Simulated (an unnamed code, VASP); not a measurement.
## CdAu (CdAu in the L11 ordering) in two plane-wave programs

Aim: how closely do two programs agree when they are given the same cell, functional and k mesh? The cell is generated by rule, not measured, and may not be a known phase. The cell is taken from a series of runs on this material, whose earlier steps may have relaxed, scaled, displaced or heated it; both programs get it as it stands.

Program: the unnamed code. Level of theory: plane waves, with VASP 6.6.1 beside it; PBE. Results are calculated unless marked as measured.

The structure was built from a prototype and need not be the compound's stable phase.

## Step 1: The starting structure

The structure is trigonal, space group R-3m (No. 166). The conventional cell has a = 3.084 Å, b = 3.084 Å, c = 14.181 Å, α = 90.00°, β = 90.00°, γ = 120.00°. Au has 6 Cd at 2.96 Å and 6 Au at 3.08 Å nearest. Nearest to Cd lie 6 Au at 2.96 Å and 6 Cd at 3.08 Å. Farther neighbours are not listed.

## Step 2: unnamed code: zone-centre phonons, PBE

The unnamed code runs on its default PAW (the set named soft_2) files.

Second derivatives magnify differences that forces hide, and they need a tight electronic threshold.

Input file input.yaml:

```yaml
crystal:
  lattice:
    - [4.1830578811, 2.0020760814, 2.0020760814]
    - [2.0020760814, 4.1830578811, 2.0020760814]
    - [2.0020760814, 2.0020760814, 4.1830578811]
  atoms:
    - { symbol: Au, position: [0.0, 0.0, 0.0] }
    - { symbol: Cd, position: [0.5, 0.5, 0.5] }
kpoints:
  mp_grid: { grid: [6, 6, 6] }
hamiltonian:
  xc: pbe
scf:
  occupations: { method: methfessel_paxton, width: 0.2 }
output:
  eigenvalues: true
phonons:
  method: dfpt
  qmesh: [2, 2, 2]
  temperatures: { t_max: 1000, t_step: 50 }
  qpath:
    path:
      - [[0.0, 0.0, 0.0], [0.5, 0.5, 0.5], [0.80967899, 0.19032101, 0.5]]
      - [[0.5, -0.19032101, 0.19032101], [0.5, 0.0, 0.0], [0.0, 0.0, 0.0], [0.34516051, -0.34516051, 0.0]]
      - [[0.65483949, 0.0, 0.34516051], [0.5, 0.0, 0.5], [0.0, 0.0, 0.0]]
    npoints: 10
```

Run with:

```
$ dft run input.yaml --threads 4 --pin off --max-ram 8192MiB --backend cpu --events-out ev --progress --plain --runs-dir out
```

Numbers of over 12 decimals in the logs are rounded to 6 here.

What it wrote:

```text
Engine: dft, x86_64-unknown-linux-gnu
Pseudopotentials: kind: paw
Pseudopotential: Au, paw, valence charge 19, recommended cutoff 420 eV (normal), Au.paw
Pseudopotential: Cd, paw, valence charge 20, recommended cutoff 420 eV (normal), Cd.paw
Functional definition: PBE
  parameter kappa = 0.804
  parameter beta = 0.066725
  exchange = pbe_x(kappa = kappa, mu = beta*pi^2/3)
  correlation = pbe_c(beta = beta)
Crystal: 2 atoms, lattice volume = 38.944 Å³
Basis set: ecut = 420 eV, 759 PW (Γ), exchange–correlation on 72×72×72 points (8 copies of the dense FFT grid, shifted against one another)
Bands: 24, of which v1, the nominal top of the filled ones, is band 20 counted from 1 (19 counted from 0)
Symmetry: 12 space group operations
k-points: 32 of 216
Non-local potential: Au, projectors of the file, l = 0: 3, l = 1: 2, l = 2: 2, l = 3: 1
Non-local potential: Cd, projectors of the file, l = 0: 3, l = 1: 2, l = 2: 2, l = 3: 1
PAW form: soft (Blöchl's): semilocal exchange-correlation on the pseudo side does not see the compensation charge
PAW one-centre angular grid: Au, 590 points (default); XC on 64 Gauss nodes
PAW one-centre angular grid: Cd, 590 points (default); XC on 64 Gauss nodes
Initial density: superposition of atomic densities (neutral atoms: chi_scale 0, normalization atom), corrected by the library's trained network
Initial wavefunctions: pseudopotential atomic-orbital guess
Functional: x = pbe(κ = 0.804, μ = 0.219515), c = pbe(β = 0.066725)
SCF iter   1: F=—  HF=-21404.001215 eV  |F-HF|=—  |Δ(HF+E_count)|=         —  Δρ=2.49e-3  dr2=2.49e-3  ethr=1.77e-3  ⟨swp⟩=4.8  Hψ=2833  notcnv=0
preconditioner: auto → none  [insulator: Δε(μ)=0.181 eV  Ē_g=12.453 eV  σ=0.200 eV  W_gap=0.68  n_scr=16 (ndim 8)  ℏωp=28.5 eV  f_vac=0.000  D(μ)=0.53/eV (n_scr^D=2)  ε∞_Penn≈6.3]
SCF iter   2: F=—  HF=-21404.001276 eV  |F-HF|=—  |Δ(HF+E_count)|=   6.03e-5  S|Δr|=    0.00e0  Δρ=8.07e-4  dr2=1.67e-4  ethr=6.39e-6  ⟨swp⟩=2.0  Hψ=1238  notcnv=0
SCF iter   3: F=—  HF=-21404.001285 eV  |F-HF|=—  |Δ(HF+E_count)|=   9.87e-6  S|Δr|=    0.00e0  Δρ=2.42e-4  dr2=1.40e-5  ethr=4.27e-7  ⟨swp⟩=2.2  Hψ=1229  notcnv=0
SCF iter   4: F=—  HF=-21404.001267 eV  |F-HF|=—  |Δ(HF+E_count)|=   1.87e-5  S|Δr|=    0.00e0  Δρ=4.51e-5  dr2=4.43e-7  ethr=3.58e-8  ⟨swp⟩=2.6  Hψ=1297  notcnv=0
SCF iter   5: F=—  HF=-21404.001290 eV  |F-HF|=—  |Δ(HF+E_count)|=   2.33e-5  S|Δr|=    0.00e0  Δρ=1.33e-5  dr2=3.91e-8  ethr=1.13e-9  ⟨swp⟩=2.0  Hψ=1284  notcnv=0
SCF iter   6: F=—  HF=-21404.001290 eV  |F-HF|=—  |Δ(HF+E_count)|=   4.27e-9  S|Δr|=    0.00e0  Δρ=2.28e-6  dr2=6.85e-10  ethr=1.00e-10  ⟨swp⟩=2.2  Hψ=1206  notcnv=0
SCF iter   7: F=—  HF=-21404.001290 eV  |F-HF|=—  |Δ(HF+E_count)|=  8.73e-10  S|Δr|=    0.00e0  Δρ=4.87e-7  dr2=3.20e-11  ethr=1.76e-12  ⟨swp⟩=2.0  Hψ=1132  notcnv=0
SCF iter   8: F=-21404.001290 eV  HF=-21404.001290 eV  |F-HF|=3.64e-12  |Δ(HF+E_count)|=  3.64e-11  S|Δr|=    0.00e0  Δρ=5.11e-8  dr2=3.29e-13  ethr=1.00e-12  ⟨swp⟩=5.7  Hψ=3157  notcnv=0
SCF 1 converged in 8 iterations: F = -21404.001290 eV  dr2 = 3.29e-13
  greatest PAW one-centre occupation: 1.000 electrons in one spin orbital (limit 2), on the Au atom at site 0 (counted from 0), in its partial waves of l = 0
phonons: the bands overlap, so this run is a metal and interpolates without the dipole-dipole term. If the crystal is really an insulator or semiconductor, its LO-TO splitting is missing
NSCF: frozen V_eff on 32 k-points
NSCF: frozen V_eff on 68 k-points
DFPT response loops at q = (0, 0, 0) (fractional): preconditioner auto → Kerker (q_TF=auto, 2.729 Å⁻¹) (partly filled bands, converged f_vac=0.000); β = 1.00, the filter's whole step (`scf.mixing.beta` (0.50) is not read by the response loops under this deck's `scf.mixing.preconditioner`; to damp them name `kerker` or `kerker_dos`, under which they read `scf.mixing.beta`, and type it under 1.00, their step now; both keys bind the ground state too); Broyden in place of MSR1
NSCF: frozen V_eff on 224 k-points
DFPT response loops at q = (0, 0, -0.5) (fractional): mixed as the last ones told, above
NSCF: frozen V_eff on 224 k-points
DFPT response loops at q = (0, -0.5, -0.5) (fractional): mixed as the last ones told, above
NSCF: frozen V_eff on 136 k-points
DFPT response loops at q = (-0.5, -0.5, -0.5) (fractional): mixed as the last ones told, above
SCF converged after 8 iterations
Stability not checked: this state was not tested for a lower state beside it, because cold or Methfessel-Paxton smearing, or corrected tetrahedra, fill the levels in a way that the test cannot read (fill_not_monotonic; see scf.lower_state_search)
Free energy (F): -21404.001290 eV
Harris-Foulkes:  -21404.001290 eV  (|F-HF|=3.64e-12)
Internal energy: -21404.001326 eV  (E = F + TS)
E sigma→0 (E₀):  -21404.001299 eV
Entropy (-TS):   0.000036 eV (0.018 meV/atom)
Fermi energy:    17.077759 eV
--- Per-component energies (eV) ---
  E_band       = -619.505353
  E_kinetic    = 1108.955686
  E_local      = -4659.284851  (includes V_loc(G=0)·N_el)
  E_nonlocal   = 106.345108
  E_hartree    = 2110.884657
  E_xc         = -405.022275
  E_vxc        = -497.242555  (∫ρ·V_xc dr)
  E_paw        = -13788.866875  (= ΣΔE_a)
  E_vpaw       = -900.049511  (= ΣTr[D̂ρ^β])
  E_aug_tail   = 0.001469  (compensation charges beyond the density's cutoff)
  E_ewald      = -5877.014245
  E_smearing   = 0.000036  (= −TS)
  E_closure    = -0.000000  (closes the sum)
  Σ components = -21404.001290   (vs F -21404.001290, Δ=0.00e0)
--- Band table (eV; the first three rows and the last of 32) ---
  k-point 0: bands = [... 16 lower, 12.8598, 13.8024, 13.8024, 15.7765, 18.5471, 29.7689, 30.4904, 30.4904]
  k-point 1: bands = [... 16 lower, 12.9829, 13.2303, 13.6716, 16.9390, 19.1702, 26.2491, 29.3204, 29.6078]
  k-point 2: bands = [... 16 lower, 13.4021, 13.4104, 14.0784, 18.1764, 20.6931, 21.9257, 24.9785, 27.7056]
  k-point 31: bands = [... 16 lower, 12.7663, 12.7663, 13.6530, 13.6530, 26.4097, 27.1377, 31.0122, 31.3567]
--- Phonons (Γ-DFPT): 2 representative perturbations + reference (Σ response iterations 6) ---
  ASR residual: 9.013e-5 → 0.000e0 eV/Å²; symmetrization residual: 1.978e-5 eV/Å²
  ASR residual per site (eV/Å²): 4.51e-5 9.01e-5
  Γ frequencies (cm⁻¹): 0.00 0.00 0.00 65.02 65.02 141.57
--- Phonons (arbitrary-q DFPT): 4 irreducible q on the 2×2×2 mesh ---
  q = [0.0000, 0.0000, 0.0000] (star 1, of the zone-centre solve; hermiticity 1.58e-5, symmetrization 1.88e-11): -0.00 -0.00 0.00 65.02 65.02 141.57
  q = [0.0000, 0.0000, -0.5000] (star 3, 4 solved perturbations in 360 linear systems a pass and spin channel, the states on 112 of 216 k-point pairs; hermiticity 2.49e-6, symmetrization 1.24e-12): 31.67 61.69 77.81 84.48 99.94 136.07
  q = [0.0000, -0.5000, -0.5000] (star 3, 4 solved perturbations in 360 linear systems a pass and spin channel, the states on 112 of 216 k-point pairs; hermiticity 6.65e-6, symmetrization 3.82e-13): 33.59 42.51 55.15 83.95 122.79 144.55
  q = [-0.5000, -0.5000, -0.5000] (star 1, 2 solved perturbations on 68 of 216 k-point pairs; hermiticity 7.27e-13, symmetrization 9.70e-12): 38.09 38.09 52.63 52.63 83.69 127.68
  sum rule: each row above includes the acoustic sum rule's correction from the zone centre's row sums; it moved no ω² by more than (0.52 cm⁻¹)²
  mesh force constants: q→R imaginary residual 2.56e-17; ASR residual 9.013e-5 → 0.000e0 eV/Å²; symmetrization residual 1.332e-15 eV/Å²
  interpolated dispersion: 73 rows × 6 modes
  density of states and harmonic sums: on the 24×24×24 q-mesh, interpolated from the force constants of a 2×2×2 supercell (no non-analytic term)
  largest difference from the sums on the solved wave vectors: F 9.28e-2 eV, S 1.25e-4 and C_V 3.23e-5 eV/K
  zero-point energy: 0.028768 eV/cell   skipped modes (ω ≤ 0): 3   left out of the sums: 3.62e-5 of the cell's modes: C_V's classical limit lies that fraction below 3 k_B per atom; for a crystal, a wire or a layer, F and S can be off by more, and a phonons.interpolated_qmesh denser along its periods is the remedy for the sampling
```

The job ended after 26 s (4 threads of Intel Xeon Platinum 8488C (Sapphire Rapids), shared host; peak memory 0.72 GiB).

## Step 3: VASP: zone-centre phonons, PBE

The same cell, functional, mesh and smearing now go to VASP, with its own data sets.

Lines of VASP's logs that name or quote its potential files are left out.

Input file INCAR:

```
SYSTEM = CdAu
PREC = Accurate
ENCUT = 500
EDIFF = 1E-08
NELM = 120
ISMEAR = 1
SIGMA = 0.2
LREAL = .FALSE.
ALGO = Normal
GGA = PE
NBANDS = 17
LASPH = .TRUE.
LORBIT = 11
LWAVE = .FALSE.
LCHARG = .FALSE.
ISIF = 2
IBRION = 8
GGA_COMPAT = .FALSE.
KPAR = 2
```

Input file POSCAR:

```
CdAu
1.0
    4.1830578811      2.0020760814      2.0020760814
    2.0020760814      4.1830578811      2.0020760814
    2.0020760814      2.0020760814      4.1830578811
Au Cd
1 1
Direct
    0.0000000000      0.0000000000      0.0000000000
    0.5000000000      0.5000000000      0.5000000000
```

Input file KPOINTS:

```
Automatic mesh
0
Gamma
6 6 6
0 0 0
```

PAW data sets: Au and Cd (PBE family, release 64).

Run with:

```
$ mpirun -np 2 vasp_std
```

What it wrote:

```text
[banner, memory and clock lines left out]
running    2 mpi-ranks, on    1 nodes
 distrk:  each k-point on    1 cores,    2 groups
 distr:  one band on    1 cores,    1 groups

 POSCAR found type information on POSCAR AuCd
 POSCAR found :  2 types and       2 ions
 LDA part: xc-table for (Slater+PW92), standard interpolation
 POSCAR, INCAR and KPOINTS ok, starting setup
 FFT: planning ... GRIDC
 FFT: planning ... GRID_SOFT
 FFT: planning ... GRID
 WAVECAR not read
 entering main loop
       N       E                     dE             d eps       ncg     rms          rms(c)
DAV:   1     0.143932295851E+03    0.14393E+03   -0.11911E+04  1152   0.125E+03
DAV:   2    -0.157934864659E+01   -0.14551E+03   -0.13994E+03  1128   0.313E+02
DAV:   3    -0.448389067313E+01   -0.29045E+01   -0.28964E+01  1311   0.499E+01
DAV:   4    -0.449239290542E+01   -0.85022E-02   -0.85014E-02  1216   0.237E+00
DAV:   5    -0.449245483706E+01   -0.61932E-04   -0.61931E-04  1282   0.222E-01    0.731E+00
DAV:   6    -0.420387149320E+01    0.28858E+00   -0.88078E-01  1119   0.863E+00    0.507E+00
DAV:   7    -0.417606515311E+01    0.27806E-01   -0.62882E-02  1166   0.269E+00    0.272E+00
DAV:   8    -0.417365881519E+01    0.24063E-02   -0.17896E-02  1234   0.129E+00    0.266E-01
DAV:   9    -0.417326273762E+01    0.39608E-03   -0.15079E-03  1171   0.356E-01    0.136E-01
DAV:  10    -0.417324453226E+01    0.18205E-04   -0.21467E-04  1233   0.105E-01    0.250E-02
DAV:  11    -0.417324986113E+01   -0.53289E-05   -0.53414E-06  1190   0.211E-02    0.766E-03
DAV:  12    -0.417325011998E+01   -0.25885E-06   -0.62620E-07  1248   0.612E-03    0.791E-04
DAV:  13    -0.417325016194E+01   -0.41957E-07   -0.30775E-08  1118   0.152E-03    0.352E-04
DAV:  14    -0.417325014929E+01    0.12647E-07   -0.14453E-09   619   0.360E-04    0.897E-05
DAV:  15    -0.417325014189E+01    0.74037E-08   -0.97281E-11   581   0.919E-05
   1 F= -.41732501E+01 E0= -.41733356E+01  d E =0.256290E-03
 Linear response reoptimize wavefunctions to high precision
DAV:   1    -0.417325014099E+01    0.89494E-09   -0.11131E-11   621   0.308E-05
DAV:   2    -0.417325014101E+01   -0.13188E-10   -0.34662E-12   579   0.829E-06
 Linear response DOF=           2
 Linear response progress:
  Degree of freedom:   1/  2
       N       E                     dE             d eps       ncg     rms          rms(c)
RMM:   1    -0.289478551669E+00   -0.28948E+00   -0.24581E-01  3734   0.316E+00
RMM:   2    -0.288250455289E+00    0.12281E-02   -0.36379E-03  3533   0.419E-01    0.749E-02
RMM:   3    -0.287809762409E+00    0.44069E-03   -0.23112E-04  3811   0.858E-02    0.369E-02
RMM:   4    -0.287547367200E+00    0.26240E-03   -0.21816E-04  3801   0.761E-02    0.969E-03
RMM:   5    -0.287496251326E+00    0.51116E-04   -0.63231E-06  3817   0.159E-02    0.369E-03
RMM:   6    -0.287436073875E+00    0.60177E-04   -0.15928E-06  3875   0.686E-03    0.140E-03
RMM:   7    -0.287422409289E+00    0.13665E-04   -0.58573E-08  3860   0.164E-03    0.480E-04
RMM:   8    -0.287415398065E+00    0.70112E-05   -0.25505E-08  3859   0.867E-04    0.724E-05
RMM:   9    -0.287414527856E+00    0.87021E-06    0.29342E-09  3920   0.189E-04    0.213E-05
RMM:  10    -0.287414466327E+00    0.61529E-07   -0.72324E-10  3916   0.550E-05    0.605E-06
RMM:  11    -0.287414528152E+00   -0.61825E-07   -0.43358E-09  3661   0.159E-05    0.251E-06
RMM:  12    -0.287414556912E+00   -0.28760E-07    0.19357E-09  3152   0.125E-05    0.207E-07
RMM:  13    -0.287414555037E+00    0.18752E-08   -0.70580E-10  2012   0.987E-06    0.251E-07
 first order change of Fermi-energy  -0.79176E-04
 force on displaced ion       1 direction 1 :  -2.578  -1.438  -1.438
 Linear response progress:
  Degree of freedom:   2/  2
       N       E                     dE             d eps       ncg     rms          rms(c)
RMM:   1    -0.427693283161E+00   -0.42769E+00   -0.22148E-01  3928   0.307E+00
RMM:   2    -0.428264743220E+00   -0.57146E-03   -0.79983E-04  3530   0.228E-01    0.446E-02
RMM:   3    -0.427765921108E+00    0.49882E-03   -0.12271E-05  3656   0.276E-02    0.258E-02
RMM:   4    -0.427121441286E+00    0.64448E-03   -0.12908E-05  3420   0.288E-02    0.298E-03
RMM:   5    -0.427098157864E+00    0.23283E-04   -0.45028E-07  3872   0.547E-03    0.156E-03
RMM:   6    -0.427082563434E+00    0.15594E-04   -0.10642E-07  3804   0.243E-03    0.286E-04
RMM:   7    -0.427085109821E+00   -0.25464E-05   -0.21629E-09  3903   0.306E-04    0.132E-04
RMM:   8    -0.427085629289E+00   -0.51947E-06   -0.11585E-09  3841   0.179E-04    0.175E-05
RMM:   9    -0.427085512289E+00    0.11700E-06   -0.63157E-10  3929   0.331E-05    0.686E-06
RMM:  10    -0.427085475675E+00    0.36614E-07   -0.52964E-10  3924   0.158E-05    0.248E-06
RMM:  11    -0.427085478238E+00   -0.25623E-08   -0.15449E-09  3110   0.808E-06    0.706E-07
 first order change of Fermi-energy  -0.31310E-04
 force on displaced ion       2 direction 1 :  -2.584  -1.441  -1.441
 Linear response finished
```

(Continued in part 2 of 2.)

[Lines on the potential files, build, host, timing and source positions are cut from VASP's logs without a mark.]

[Logs are printed without paths, hosts, clocks, repeated set-up lines and the standing remarks that a program may print on its own settings, such as how far it seeks lower states.]

[Hosts, paths, dates, database ids (printed as entryN), source tags and the programs' standing remarks are cut or masked in the printed files.]

[VASP runs that did not converge can be left out without a line of their own.]
